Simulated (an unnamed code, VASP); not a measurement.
# GaAs (GaAs, zinc blende, strained to GaAs (110)) in two plane-wave programs

One calculation is typed for both programs; each brings its own data sets. How far apart do they land? The structure shown is the end of the unnamed-code relaxation below.

Calculated with the unnamed code; plane waves, with VASP 6.6.1 beside it; PBEsol.

## Step 1: The structure

It takes space group F-43m (No. 216, cubic). Conventional cell: a = 5.656 Å, b = 5.656 Å, c = 5.656 Å, α = 90.00°, β = 90.00°, γ = 90.00°. Nearest to Ga lie 4 As at 2.45 Å. Nearest to As lie 4 Ga at 2.45 Å. Farther neighbours are not listed. That group holds within 0.01 Å; judged at 0.001 Å it is Imm2 (No. 44).

## Step 2: unnamed code: relaxation, PBEsol

The unnamed code runs on its default PAW (the set named soft_2) files.

This run makes the geometry at which the two programs are then compared.

The input, input.yaml:

```yaml
crystal:
  lattice:
    - [3.997274634, 0.0, 0.0]
    - [0.0, 5.653, 0.0]
    - [0.0, 0.0, 3.997274634]
  atoms:
    - { symbol: Ga, position: [0.0, 0.0, 0.0] }
    - { symbol: As, position: [0.5, 0.75, 0.0] }
    - { symbol: Ga, position: [0.5, 0.5, 0.5] }
    - { symbol: As, position: [0.0, 0.25, 0.5] }
hamiltonian:
  xc: pbesol
kpoints:
  mp_grid: { grid: [8, 6, 8] }
scf:
  occupations: { method: fixed }
  convergence: { dr2_threshold: 1.0e-09 }
output:
  eigenvalues: true
relax:
  cell: { fix: [a, b, alpha, beta, gamma] }
  f_tol: 0.01
  max_steps: 40
checkpoint:
  write: sol.a.run
  compress: false
  write_wavefunctions: false
```

Command:

```sh
dft run input.yaml --threads 8 --pin off --max-ram 16384MiB --backend cpu --events-out ev --progress --plain --runs-dir out
```

Numbers of over 12 decimals in the logs are rounded to 6 here.

What it wrote:

```text
Warning: crystal.symmetry: narrowed to the stabiliser of the fixed cell quantities (relax.cell.fix) — unitary ops 16 → 8. The narrowing is safe, since a smaller group never makes results wrong: the run goes on under it, on as many k-points as the starting group would need, or more. Excluded: 8 operations that would move a fixed cell quantity at a test strain (relax.cell.fix fixes a, b, alpha, beta, gamma). The cell can leave their symmetry as it relaxes.
Warning: relax.cell: scf.convergence.dr2_threshold = 1e-9 eV is looser than the 4e-10 eV advised for a relaxation that steers and ends on the stress (1e-10 eV for each atom of the cell: 4). What an SCF threshold leaves in a stress goes as its square root, and in the free energy as the threshold itself, and one threshold admits the most on a small cell: [figures from the program's tests cut] Set scf.convergence.dr2_threshold to 4e-10 eV or tighter. The threshold is an SCF's pass mark: one that does not reach it within its budget of iterations ends unconverged, or closes short of it on a stop that the run arms, and scf.convergence.dr2_threshold's page says what that costs each kind of run
Engine: dft, x86_64-unknown-linux-gnu
Pseudopotentials: kind: paw
Pseudopotential: Ga, paw, valence charge 13, recommended cutoff 420 eV (normal), Ga.paw
Pseudopotential: As, paw, valence charge 15, recommended cutoff 420 eV (normal), As.paw
Functional definition: PBEsol
  exchange = pbesol_x
  correlation = pbesol_c
Crystal: 4 atoms, lattice volume = 90.325 Å³
Basis set: ecut = 420 eV, 1787 PW (Γ), exchange–correlation on 54×80×54 points (8 copies of the dense FFT grid, shifted against one another)
Bands: 34, of which v1, the nominal top of the filled ones, is band 28 counted from 1 (27 counted from 0)
Symmetry: 8 space group operations
k-points: 100 of 384 (time reversal used)
Non-local potential: Ga, projectors of the file, l = 0: 2, l = 1: 2, l = 2: 3, l = 3: 1
Non-local potential: As, projectors of the file, l = 0: 2, l = 1: 2, l = 2: 3, l = 3: 1
PAW form: soft (Blöchl's): semilocal exchange-correlation on the pseudo side does not see the compensation charge
PAW frozen core: Ga, regenerated for the run's functional, and the local potential with it (the file was generated under x = pbe(κ = 0.804, μ = 0.219515), c = pbe(β = 0.066725))
PAW frozen core: As, regenerated for the run's functional, and the local potential with it (the file was generated under x = pbe(κ = 0.804, μ = 0.219515), c = pbe(β = 0.066725))
PAW one-centre angular grid: Ga, 590 points (default); XC on 64 Gauss nodes
PAW one-centre angular grid: As, 590 points (default); XC on 64 Gauss nodes
Initial density: superposition of atomic densities (neutral atoms: chi_scale 0, normalization atom), corrected by the library's trained network
Initial wavefunctions: pseudopotential atomic-orbital guess
Functional: x = pbesol(κ = 0.804, μ = 0.123457), c = pbesol(β = 0.046)
SCF iter   1: F=—  HF=-17113.723561 eV  |F-HF|=—  |Δ(HF+E_count)|=         —  Δρ=3.35e-3  dr2=1.62e-2  ethr=1.77e-3  ⟨swp⟩=4.7  Hψ=11225  notcnv=0  defer=351
preconditioner: auto → Resta (q_TF=auto, 2.519 Å⁻¹)  ε∞=3.6  [insulator: Δε(μ)=0.432 eV  Ē_g=14.593 eV  n_scr=28 (ndim 8)  ℏωp=23.4 eV  f_vac=0.090  ε∞_Penn≈3.6]
SCF iter   2: F=—  HF=-17113.716893 eV  |F-HF|=—  |Δ(HF+E_count)|=   6.67e-3  Δρ=1.76e-3  dr2=4.21e-3  ethr=2.90e-5  ⟨swp⟩=3.0  Hψ=7180  notcnv=0  defer=400
SCF iter   3: F=—  HF=-17113.716384 eV  |F-HF|=—  |Δ(HF+E_count)|=   5.09e-4  Δρ=5.85e-4  dr2=4.81e-4  ethr=7.51e-6  ⟨swp⟩=2.1  Hψ=4829  notcnv=0  defer=400
SCF iter   4: F=—  HF=-17113.716412 eV  |F-HF|=—  |Δ(HF+E_count)|=   2.75e-5  Δρ=2.61e-4  dr2=9.77e-5  ethr=8.59e-7  ⟨swp⟩=2.0  Hψ=5222  notcnv=0  defer=400
SCF iter   5: F=—  HF=-17113.716406 eV  |F-HF|=—  |Δ(HF+E_count)|=   5.13e-6  Δρ=1.33e-4  dr2=1.46e-5  ethr=1.74e-7  ⟨swp⟩=2.0  Hψ=5022  notcnv=0  defer=181
SCF iter   6: F=—  HF=-17113.716421 eV  |F-HF|=—  |Δ(HF+E_count)|=   1.41e-5  Δρ=2.30e-5  dr2=3.81e-7  ethr=2.61e-8  ⟨swp⟩=2.0  Hψ=5022  notcnv=0  defer=178
SCF iter   7: F=—  HF=-17113.716421 eV  |F-HF|=—  |Δ(HF+E_count)|=   3.79e-7  Δρ=6.18e-6  dr2=2.38e-8  ethr=6.81e-10  ⟨swp⟩=2.0  Hψ=6022  notcnv=0  defer=178
SCF iter   8: F=-17113.716421 eV  HF=-17113.716421 eV  |F-HF|=7.97e-10  |Δ(HF+E_count)|=   1.98e-8  Δρ=1.33e-6  dr2=7.89e-10  ethr=1.79e-12  ⟨swp⟩=8.5  Hψ=18992  notcnv=0
SCF 1 converged in 8 iterations: F = -17113.716421 eV  dr2 = 7.89e-10
  greatest PAW one-centre occupation: 0.999 electrons in one spin orbital (limit 2), on the As atom at site 3 (counted from 0), in its partial waves of l = 2
relax step   1: F+E_penalty+E_count = -17113.71642092 eV  Δ(F+E_penalty+E_count) = +0.000e0 eV  max|allowed force component| = 3.572e-9 eV/Å  Δτ_max = 0.0000 Å  P = +0.223 GPa  Ω = 90.325 Å³  fix = [a, b, alpha, beta, gamma]  reactions: a +0.242, b +0.185 GPa  (8 SCF iters, accepted)
[...]
relax step   2: F+E_penalty+E_count = -17113.71650996 eV  Δ(F+E_penalty+E_count) = -8.904e-5 eV  max|allowed force component| = 4.606e-3 eV/Å  Δτ_max = 0.0010 Å  P = +0.097 GPa  Ω = 90.487 Å³  energy of the carried Pulay correction = -3.043e-5 eV  fix = [a, b, alpha, beta, gamma]  reactions: a +0.184, b +0.095 GPa  (6 SCF iters, accepted)
[...]
relax step   3: F+E_penalty+E_count = -17113.71654102 eV  Δ(F+E_penalty+E_count) = -3.106e-5 eV  max|allowed force component| = 4.605e-3 eV/Å  Δτ_max = 0.0000 Å  P = +0.097 GPa  Ω = 90.487 Å³  fix = [a, b, alpha, beta, gamma]  reactions: a +0.184, b +0.095 GPa  stress off target by 1.22e-2 GPa on what of the cell is left free  SCF on the basis re-selected at this cell (its energy is not comparable with the rows above)  (3 SCF iters)
basis re-selected at this cell: Δ(F+E_penalty+E_count) = -3.106e-5 eV, ΔP = +0.000 GPa vs the last step (what re-selecting the basis moved, of the pressure what is left beyond the Pulay correction that the steps carried, after the strain that the cell walked since its last selection, with what the two solves' SCF thresholds leave and, on support functions, any second-order correction that the steps lacked; it is no m [...]
SCF converged after 3 iterations
Free energy (F): -17113.716541 eV
Harris-Foulkes:  -17113.716541 eV  (|F-HF|=3.64e-12)
Internal energy: -17113.716541 eV  (E = F + TS)
E sigma→0 (E₀):  -17113.716541 eV
Fermi energy:    8.037291 eV
--- Per-component energies (eV) ---
  E_band       = -633.406168
  E_kinetic    = 438.768879
  E_local      = -7841.795694  (includes V_loc(G=0)·N_el)
  E_nonlocal   = -484.605498
  E_hartree    = 3945.088799
  E_xc         = -294.487349
  E_vxc        = -274.864513  (∫ρ·V_xc dr)
  E_paw        = -7485.442556  (= ΣΔE_a)
  E_vpaw       = -361.084593  (= ΣTr[D̂ρ^β])
  E_aug_tail   = -0.000277  (compensation charges beyond the density's cutoff)
  E_ewald      = -5394.901657
  E_core_change = 3.658813  (= ΣΔE_core)
  E_smearing   = -0.000000  (= −TS)
  E_closure    = -0.000000  (closes the sum)
  Σ components = -17113.716541   (vs F -17113.716541, Δ=0.00e0)
--- Forces (eV/Å), atoms counted from 1 ---
  atom   1  Ga     0.00000000    -0.00460457    -0.00000000
  atom   2  As    -0.00000000     0.00460485     0.00000000
  atom   3  Ga     0.00000000    -0.00460457    -0.00000000
  atom   4  As    -0.00000000     0.00460485     0.00000000
  max |Σ_I F_I| component: 5.60e-7 eV/Å
--- Stress (GPa, compression-positive) ---
        0.184426       0.000000       0.000000
        0.000000       0.095400      -0.000000
        0.000000      -0.000000       0.012165
  P = ⅓ Tr σ = 0.0973 GPa (0.973 kbar)
--- Band table (eV; the first three rows and the last of 100) ---
  k-point 0: bands = [... 24 lower, 5.3507, 8.0203, 8.0334, 8.0373, 8.4617, 9.3847, 9.6079, 11.7230, ... 2 higher]
  k-point 1: bands = [... 24 lower, 5.4589, 6.5112, 7.6253, 7.9739, 9.5876, 9.6028, 10.4979, 11.7442, ... 2 higher]
  k-point 2: bands = [... 24 lower, 4.8629, 5.7710, 6.6547, 7.7564, 9.9158, 10.2847, 12.0463, 12.2138, ... 2 higher]
  k-point 99: bands = [... 24 lower, 4.4697, 4.4697, 4.6610, 4.6610, 12.6251, 12.6251, 12.6656, 12.6656, ... 2 higher]
--- Relaxed structure (2 steps of the walk, 2 accepted, 1 SCFs on fresh bases) ---
  F+E_penalty+E_count = -17113.71654102 eV   max|allowed force component| = 4.605e-3 eV/Å   (the final SCF, on the basis selected at the relaxed cell)
  cell:  # Å, volume = 90.4869 Å³
    - [3.997274634, 0, 0]
    - [0, 5.653, 0]
    - [0, 0, 4.004447]
  atoms:
    - { symbol: Ga, position: [0, 0.000169881, 0] }
    - { symbol: As, position: [0.500000, 0.749830, 0.0] }
    - { symbol: Ga, position: [0.500000, 0.500170, 0.500000] }
    - { symbol: As, position: [0, 0.249830, 0.500000] }
```

Elapsed: 12 s, on 8 threads of Intel Xeon at 2.70GHz, shared host; peak memory 0.67 GiB.

The column dr2 measures how far the density is from self-consistency, as an energy; F and HF (Harris–Foulkes) agree once it is small.

## Step 3: VASP: single point, PBEsol

The same cell, functional and mesh now go to VASP, with its own data sets.

Lines of VASP's logs that name or quote its potential files are left out.

The input, INCAR:

```
SYSTEM = GaAs
PREC = Accurate
ENCUT = 500
EDIFF = 1E-06
NELM = 120
ISMEAR = 0
SIGMA = 0.01
LREAL = .FALSE.
ALGO = Normal
GGA = PS
NBANDS = 24
LORBIT = 11
LWAVE = .FALSE.
LCHARG = .FALSE.
ISIF = 2
LASPH = .TRUE.
GGA_COMPAT = .FALSE.
EFERMI = MIDGAP
KPAR = 2
```

The input, POSCAR:

```
GaAs
1.0
    3.9972746340      0.0000000000      0.0000000000
    0.0000000000      5.6530000000      0.0000000000
    0.0000000000      0.0000000000      4.0044470577
Ga As
2 2
Direct
    0.0000000000      0.0001698806      0.0000000000
    0.5000000000      0.5001698806      0.5000000000
    0.5000000000      0.7498301194      0.0000000000
    0.0000000000      0.2498301194      0.5000000000
```

The input, KPOINTS:

```
Automatic mesh
0
Gamma
8 6 8
0 0 0
```

The projector-augmented-wave data sets are Ga_d and As (PBE family, release 64).

Command:

```sh
mpirun -np 2 vasp_std
```

What it wrote:

```text
[banner, memory and clock lines left out]
running    2 mpi-ranks, on    1 nodes
 distrk:  each k-point on    1 cores,    2 groups
 distr:  one band on    1 cores,    1 groups

 POSCAR found type information on POSCAR GaAs
 POSCAR found :  2 types and       4 ions
|                                                                             |
|               ----> ADVICE to this user running VASP <----                  |
|                                                                             |
|     You enforced a specific xc type in the INCAR file but a different       |
|     [... a line on the potential file left out ...]
|     I HOPE YOU KNOW WHAT YOU ARE DOING!                                     |
|                                                                             |

 LDA part: xc-table for (Slater+PW92), standard interpolation
 POSCAR, INCAR and KPOINTS ok, starting setup
 FFT: planning ... GRIDC
 FFT: planning ... GRID_SOFT
 FFT: planning ... GRID
 WAVECAR not read
 entering main loop
       N       E                     dE             d eps       ncg     rms          rms(c)
DAV:   1     0.226782248978E+03    0.22678E+03   -0.17156E+04  4944   0.206E+03
DAV:   2     0.603886180871E+01   -0.22074E+03   -0.21450E+03  5328   0.439E+02
DAV:   3    -0.179425112893E+02   -0.23981E+02   -0.23817E+02  6064   0.117E+02
DAV:   4    -0.185657923197E+02   -0.62328E+00   -0.62299E+00  5496   0.211E+01
DAV:   5    -0.185788187161E+02   -0.13026E-01   -0.13023E-01  5944   0.276E+00    0.415E+00
DAV:   6    -0.182451690832E+02    0.33365E+00   -0.57408E-01  6960   0.122E+01    0.235E+00
DAV:   7    -0.181839907750E+02    0.61178E-01   -0.23868E-01  6480   0.317E+00    0.743E-01
DAV:   8    -0.181814173148E+02    0.25735E-02   -0.39533E-02  5800   0.263E+00    0.172E-01
DAV:   9    -0.181814646138E+02   -0.47299E-04   -0.48989E-03  6032   0.122E+00    0.596E-02
DAV:  10    -0.181814862138E+02   -0.21600E-04   -0.59871E-04  5728   0.251E-01    0.278E-02
DAV:  11    -0.181815405216E+02   -0.54308E-04   -0.13699E-04  6128   0.871E-02    0.106E-02
DAV:  12    -0.181815399967E+02    0.52493E-06   -0.13783E-05  5792   0.379E-02    0.735E-03
DAV:  13    -0.181815409821E+02   -0.98543E-06   -0.70569E-06  4688   0.106E-02
   1 F= -.18181541E+02 E0= -.18181541E+02  d E =0.000000E+00
```

Parts of OUTCAR (step 3):

```text
ion  position               nearest neighbor table
   1  0.000  0.000  0.000-   3 2.45   3 2.45   4 2.45   4 2.45
   2  0.500  0.500  0.500-   4 2.45   4 2.45   3 2.45   3 2.45
   3  0.500  0.750  0.000-   1 2.45   1 2.45   2 2.45   2 2.45
   4  0.000  0.250  0.500-   2 2.45   2 2.45   1 2.45   1 2.45

  LATTYP: Found a simple orthorhombic cell.
 ALAT       =     3.9972746340
 B/A-ratio  =     1.0017943285
 C/A-ratio  =     1.4142135624

 Subroutine GETGRP returns: Found  4 space group operations
 (whereof  4 operations were pure point group operations)

The static configuration has the point symmetry C_2v.

 Found    100 irreducible k-points:

   k-points           NKPTS =    100   k-points in BZ     NKDIM =    100   number of bands    NBANDS=     24

   dimension x,y,z NGX =    30 NGY =   42 NGZ =   30
   dimension x,y,z NGXF=    60 NGYF=   84 NGZF=   60

   ENCUT  =  500.0 eV  36.75 Ry    6.06 a.u.   7.29 10.31  7.30*2*pi/ulx,y,z

   NELECT =      36.0000    total number of electrons

 k-points in reciprocal lattice and weights: Automatic mesh
   0.00000000  0.00000000  0.00000000       0.003
   0.12500000  0.00000000  0.00000000       0.005
   0.25000000  0.00000000  0.00000000       0.005
   0.37500000  0.00000000  0.00000000       0.005
   0.50000000  0.00000000  0.00000000       0.003
   0.00000000  0.16666667  0.00000000       0.005
   0.12500000  0.16666667  0.00000000       0.010
   0.25000000  0.16666667  0.00000000       0.010
   0.37500000  0.16666667  0.00000000       0.010
[...]
0.37500000  0.50000000  0.50000000       0.005
   0.50000000  0.50000000  0.50000000       0.003

 average (electrostatic) potential at core
       1 -66.2383       2 -66.2383       3 -50.2240       4 -50.2240

 E-fermi :   4.0175

 k-point     1 :       0.0000    0.0000    0.0000
  band No.  band energies     occupation
    ...
     14       1.0834      2.00000
     15       1.1056      2.00000
     16       3.7813      2.00000
     17       3.7945      2.00000
     18       3.7984      2.00000
     19       4.2366      0.00000
     20       5.1387      0.00000
     21       5.3593      0.00000
     22       7.4733      0.00000
     23       7.4796      0.00000
    ...

 k-point     2 :       0.1250    0.0000    0.0000
  band No.  band energies     occupation
    ...
     14       0.5671      2.00000
     15       1.1922      2.00000
     16       2.2883      2.00000
     17       3.3884      2.00000
     18       3.7182      2.00000
     19       5.3264      0.00000
     20       5.3454      0.00000
     21       6.2880      0.00000
     22       7.4998      0.00000
     23       7.5925      0.00000
    ...

 k-point     3 :       0.2500    0.0000    0.0000
  band No.  band energies     occupation
    ...
     14      -0.1023      2.00000
     15       0.6340      2.00000
     16       1.5061      2.00000
     17       2.4175      2.00000
     18       3.5010      2.00000
     19       5.6404      0.00000
     20       6.0255      0.00000
     21       7.7894      0.00000
     22       7.9510      0.00000
     23       8.3737      0.00000
    ...

  Total        0.1757642      0.1241542      0.0780763      0.0000000      0.0000000      0.0000000
  in kB        3.1121137      2.1982969      1.3824334      0.0000000      0.0000000      0.0000000
  external PRESSURE =       2.2309480 kB  Pullay stress =       0.0000000 kB

  energy-cutoff  :      500.00
  volume of cell :       90.49
      direct lattice vectors                 reciprocal lattice vectors
     3.997274634  0.000000000  0.000000000     0.250170452  0.000000000  0.000000000
     0.000000000  5.653000000  0.000000000     0.000000000  0.176897223  0.000000000
     0.000000000  0.000000000  4.004447058     0.000000000  0.000000000  0.249722368

 POSITION                                       TOTAL-FORCE (eV/Angst)
 -----------------------------------------------------------------------------------
      0.00000      0.00096      0.00000         0.000000     -0.004641     -0.000000
      1.99864      2.82746      2.00222         0.000000     -0.004641     -0.000000
      1.99864      4.23879      0.00000         0.000000      0.004641      0.000000
      0.00000      1.41229      2.00222         0.000000      0.004641      0.000000
 -----------------------------------------------------------------------------------
    total drift:                                0.000000     -0.000041      0.000002

  FREE ENERGIE OF THE ION-ELECTRON SYSTEM (eV)
  ---------------------------------------------------
  free  energy   TOTEN  =       -18.1815409821 eV

  energy  without entropy=      -18.1815409821  energy(sigma->0) =      -18.18154098

 total charge
# of ion       s       p       d       tot
------------------------------------------
    1        0.884   0.801   9.994  11.679
    2        0.884   0.801   9.994  11.679
    3        1.212   1.588   0.031   2.832
    4        1.212   1.588   0.031   2.832
--------------------------------------------------
tot          4.192   4.780  20.050  29.022

[... 3 further parts left out ...]
```

The PAW data sets were made with PBE, which is usual practice but a small mismatch for other functionals.

## Step 4: Comparison

Known differences besides the potentials themselves: fixed occupations in the unnamed code, narrow Gaussian smearing in VASP; the data sets hold 56 valence electrons in the unnamed code (on its default PAW (the set named soft_2) files) and 36 in VASP; the cutoff is 420 eV in the unnamed code and 500 eV in VASP; the unnamed code makes its cores anew for this functional, VASP keeps those of its PBE data sets; the unnamed code's pressure holds a Pulay correction, VASP's none. Total energies have different zeros and are not compared.

Compared:

| quantity | unnamed code | VASP | difference |
| --- | --- | --- | --- |
| pressure (GPa) | 0.10 | 0.22 | -0.13 |
| gap on the k mesh (eV) | 0.424 | 0.438 | -0.014 |

A gap on the mesh is an upper bound, since the band edges may lie between its points.

## Step 5: Outcome

| Item | Value |
| --- | --- |
| difference in gap on the k mesh (single point, PBEsol) | -0.014 eV |

What this shows: The difference in gap on the k mesh is -0.014 eV (single point, PBEsol), within the 0.08 eV picked in this series as the mark of a large difference. The data sets hold unlike numbers of valence electrons (56 in the unnamed code and 36 in VASP), so part of the differences may come from the potentials. Such differences can come from data sets, numerical settings and the points named under the comparisons, not from the functional's error against experiment.

[Lines on the potential files, build, host, timing and source positions are cut from VASP's logs without a mark.]

[Logs are printed without paths, hosts, clocks, repeated set-up lines and the standing remarks that a program may print on its own settings, such as how far it seeks lower states.]

[Hosts, paths, dates, database ids (printed as entryN), source tags and the programs' standing remarks are cut or masked in the printed files.]

[VASP runs that did not converge can be left out without a line of their own.]
